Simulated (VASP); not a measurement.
All values below come from PBEsol GGA, VASP's PBE PAW potentials (set 64) (plane waves; VASP).

VASP ran on this input.

### INCAR
```
! general
SYSTEM   =  Cu3Au
PREC     =  Accurate
ENCUT    =  500   ! plane-wave cut-off (eV)
LREAL    =  F   ! projection in real space or not
LASPH    =  T   ! aspherical one-centre terms

! electronic loop
EDIFF    =  1E-6
NELM     =  100   ! most electronic steps
ALGO     =  Normal
LMAXMIX  =  6   ! l cut-off of mixed one-centre charges

! smearing
ISMEAR   =  1
SIGMA    =  0.1   ! width (eV)

! functional
GGA      =  PS   ! PBEsol

! ions
IBRION   =  2   ! conjugate gradients
NSW      =  40   ! most ionic steps
ISIF     =  3   ! ions, shape and volume
EDIFFG   =  -0.02   ! ionic stop
PSTRESS  =  200   ! kbar

! output
LWAVE    =  F
LCHARG   =  F
```

File POSCAR:
```
Cu3Au
1.0
  3.6529761111   0.0000000000   0.0000000000
  0.0000000000   3.6529761111   0.0000000000
  0.0000000000   0.0000000000   3.6529761111
Cu Au
3 1
Direct
  0.0000000000   0.5000000000   0.5000000000
  0.5000000000   0.0000000000   0.5000000000
  0.5000000000   0.5000000000   0.0000000000
  0.0000000000   0.0000000000   0.0000000000
```

### KPOINTS
```
K-points
0
G
 8 8 8
0 0 0
```

POTCAR, in this order: Cu Au (PBE.64 set). Program: vasp_std.

Question: What will the output report for the number of irreducible k-points (NKPTS), largest plane-wave count, number of space-group operations, FFT grid (NGX, NGY, NGZ)?

Answer: 
```
Item                                           Value
--------------------------------------  ------------
number of irreducible k-points (NKPTS)            35
largest plane-wave count                        1258
number of space-group operations                  48
FFT grid (NGX, NGY, NGZ)                28 × 28 × 28
```

The compound is Cu3Au in the L1_2 structure. This run relaxes it under an external pressure of 20 GPa. Symmetry was kept, so distortions that lower it aren't found.
